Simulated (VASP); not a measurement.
Method: PBE GGA, VASP's PBE PAW potentials (set 64) (plane waves; VASP 6.6.1).

Input for VASP

**KPOINTS**
```
Automatic mesh
0
Gamma
8 4 1
0 0 0
```

### INCAR
```
ALGO = Normal
DIPOL = 0.5 0.5 0.5
EDIFF = 1E-6
ENCUT = 450
GGA = PE
IDIPOL = 3
ISMEAR = 1
LASPH = .TRUE.
LCHARG = .FALSE.
LDIPOL = .TRUE.
LMAXMIX = 4
LORBIT = 11
LREAL = Auto
LVHAR = .TRUE.
LWAVE = .FALSE.
NELM = 100
NELMIN = 4
PREC = Normal
SIGMA = 0.1
SYSTEM = PbO2(110) slab
```

**POSCAR**
```
PbO2(110) slab
1
    3.4476588339     0.0000000000     0.0000000000
    0.0000000000     7.1889432270     0.0000000000
    0.0000000000     0.0000000000    26.1564517460
O Pb
12 6
Direct
  0.0000000000   0.5000000000   0.3111351962
  0.0000000000   0.0000000000   0.4478653582
  0.5000000000   0.8148933380   0.3563598253
  0.5000000000   0.1851066620   0.3563598253
  1.0000000000   0.5000000000   0.4166112431
  0.0000000000   0.5000000000   0.5833887569
  0.5000000000   0.3038989533   0.5000000000
  0.5000000000   0.6961010467   0.5000000000
  0.0000000000   0.0000000000   0.5521346418
  0.5000000000   0.8148933380   0.6436401747
  0.5000000000   0.1851066620   0.6436401747
  0.0000000000   0.5000000000   0.6888648038
  1.0000000000   0.0000000000   0.3663769278
  0.5000000000   0.5000000000   0.3595045361
  0.0000000000   0.5000000000   0.5000000000
  0.5000000000   0.0000000000   0.5000000000
  0.0000000000   0.0000000000   0.6336230722
  0.5000000000   0.5000000000   0.6404954639
```

POTCAR, in this order: O Pb_d (PBE.64 set). Program: vasp_std. Read from the step before: WAVECAR.

The resulting files:

File OUTCAR:
```
 ion  position               nearest neighbor table
   1  0.000  0.500  0.311-  14 2.14  14 2.14
   2  0.000  0.000  0.448-  13 2.13  16 2.20  16 2.20
   3  0.500  0.815  0.356-  13 2.19  13 2.19  14 2.27
   4  0.500  0.185  0.356-  13 2.19  13 2.19  14 2.27
   5  0.000  0.500  0.417-  15 2.18  14 2.28  14 2.28
   6  0.000  0.500  0.583-  15 2.18  18 2.28  18 2.28
   7  0.500  0.304  0.500-  16 2.18  15 2.23  15 2.23
   8  0.500  0.696  0.500-  16 2.18  15 2.23  15 2.23
   9  0.000  0.000  0.552-  17 2.13  16 2.20  16 2.20
  10  0.500  0.815  0.644-  17 2.19  17 2.19  18 2.27
  11  0.500  0.185  0.644-  17 2.19  17 2.19  18 2.27
  12  0.000  0.500  0.689-  18 2.14  18 2.14
  13  0.000  0.000  0.366-   2 2.13   3 2.19   4 2.19   3 2.19   4 2.19  16 3.90  16 3.90  14 3.99
                            14 3.99  14 3.99  14 3.99
  14  0.500  0.500  0.360-   1 2.14   1 2.14   4 2.27   3 2.27   5 2.28   5 2.28  13 3.99  13 3.99
                            13 3.99  13 3.99  15 4.06  15 4.06
  15  0.000  0.500  0.500-   5 2.18   6 2.18   7 2.23   8 2.23   7 2.23   8 2.23  16 3.99  16 3.99
                            16 3.99  16 3.99  14 4.06  18 4.06  18 4.06  14 4.06
  16  0.500  0.000  0.500-   7 2.18   8 2.18   2 2.20   9 2.20   2 2.20   9 2.20  13 3.90  17 3.90
                            13 3.90  17 3.90  15 3.99  15 3.99  15 3.99  15 3.99
  17  0.000  0.000  0.634-   9 2.13  10 2.19  11 2.19  10 2.19  11 2.19  16 3.90  16 3.90  18 3.99
                            18 3.99  18 3.99  18 3.99
  18  0.500  0.500  0.640-  12 2.14  12 2.14  10 2.27  11 2.27   6 2.28   6 2.28  17 3.99  17 3.99
                            17 3.99  17 3.99  15 4.06  15 4.06
...
```

**OSZICAR**
```
       N       E                     dE             d eps       ncg     rms          rms(c)
DAV:   1    -0.938257154809E+02   -0.93826E+02   -0.37546E-04  4495   0.157E-01    0.592E-02
DAV:   2    -0.938257569765E+02   -0.41496E-04   -0.14508E-03  4688   0.175E-01    0.876E-02
DAV:   3    -0.938256292092E+02    0.12777E-03   -0.42245E-04  4518   0.753E-02    0.868E-03
DAV:   4    -0.938256316932E+02   -0.24840E-05   -0.29284E-05  3414   0.280E-02    0.363E-03
DAV:   5    -0.938256316460E+02    0.47223E-07   -0.19840E-06  2420   0.107E-02
   1 F= -.93825632E+02 E0= -.93829155E+02  d E =0.105710E-01
```

File OUTCAR:
```
------------------------ aborting loop because EDIFF is reached ----------------------------------------
  FORCE on cell =-STRESS in cart. coord.  units (eV):
  Direction    XX          YY          ZZ          XY          YZ          ZX
  --------------------------------------------------------------------------------------
  Total       -6.8015358      1.0858557      0.3050007     -0.0000000      0.0000000      0.0000000
  in kB      -16.8092913      2.6835799      0.7537776     -0.0000000      0.0000000      0.0000000
  external PRESSURE =      -4.4573113 kB  Pullay stress =       0.0000000 kB
  volume of cell :      648.29
      direct lattice vectors                 reciprocal lattice vectors
     3.447658834  0.000000000  0.000000000     0.290051901  0.000000000  0.000000000
     0.000000000  7.188943227  0.000000000     0.000000000  0.139102503  0.000000000
     0.000000000  0.000000000 26.156451746     0.000000000  0.000000000  0.038231485
 POSITION                                       TOTAL-FORCE (eV/Angst)
 -----------------------------------------------------------------------------------
      0.00000      3.59447      8.13819        -0.000000      0.000000      0.018153
      0.00000      0.00000     11.71457         0.000000      0.000000     -0.108953
      1.72383      5.85822      9.32111        -0.000000     -0.015059     -0.082036
      1.72383      1.33072      9.32111        -0.000000      0.015059     -0.082036
      0.00000      3.59447     10.89707        -0.000000     -0.000000     -0.135909
      0.00000      3.59447     15.25938        -0.000000      0.000000      0.135909
      1.72383      2.18471     13.07823        -0.000000     -0.112712      0.000000
      1.72383      5.00423     13.07823        -0.000000      0.112712      0.000000
      0.00000      0.00000     14.44188        -0.000000      0.000000      0.108953
      1.72383      5.85822     16.83534        -0.000000     -0.015059      0.082036
      1.72383      1.33072     16.83534        -0.000000      0.015059      0.082036
      0.00000      3.59447     18.01826        -0.000000     -0.000000     -0.018153
      0.00000      0.00000      9.58312        -0.000000      0.000000     -0.096488
      1.72383      3.59447      9.40336        -0.000000     -0.000000      0.013472
      0.00000      3.59447     13.07823        -0.000000      0.000000      0.000000
      1.72383      0.00000     13.07823        -0.000000      0.000000      0.000000
      0.00000      0.00000     16.57333        -0.000000      0.000000      0.096488
      1.72383      3.59447     16.75309        -0.000000     -0.000000     -0.013472
 -----------------------------------------------------------------------------------
    total drift:                                0.000000      0.000000      0.000000
  FREE ENERGIE OF THE ION-ELECTRON SYSTEM (eV)
  ---------------------------------------------------
  free  energy   TOTEN  =       -93.8256316460 eV

  energy  without entropy=      -93.8362026775  energy(sigma->0) =      -93.82915532

 total charge

# of ion       s       p       d       tot
------------------------------------------
    1        1.603   3.288   0.000   4.891
    2        1.587   3.402   0.000   4.989
    3        1.597   3.344   0.000   4.941
    4        1.597   3.344   0.000   4.941
    5        1.592   3.343   0.000   4.935
    6        1.592   3.343   0.000   4.935
    7        1.588   3.371   0.000   4.960
    8        1.588   3.371   0.000   4.960
    9        1.587   3.402   0.000   4.989
   10        1.597   3.344   0.000   4.941
   11        1.597   3.344   0.000   4.941
   12        1.603   3.288   0.000   4.891
   13        1.106   0.737   9.978  11.821
   14        1.080   0.733   9.992  11.805
   15        1.061   0.733  10.006  11.800
   16        1.046   0.751  10.019  11.816
   17        1.106   0.737   9.978  11.821
   18        1.080   0.733   9.992  11.805
--------------------------------------------------
tot         25.611  44.607  59.965 130.183
```
(Selected blocks of OUTCAR.)

The run did not end as a converged relaxation.  At this cut-off the stress carries a Pulay error, which pulls relaxed volumes low.

The cell is a thin slab with vacuum, built from PbO2 (rutile): (110) face.
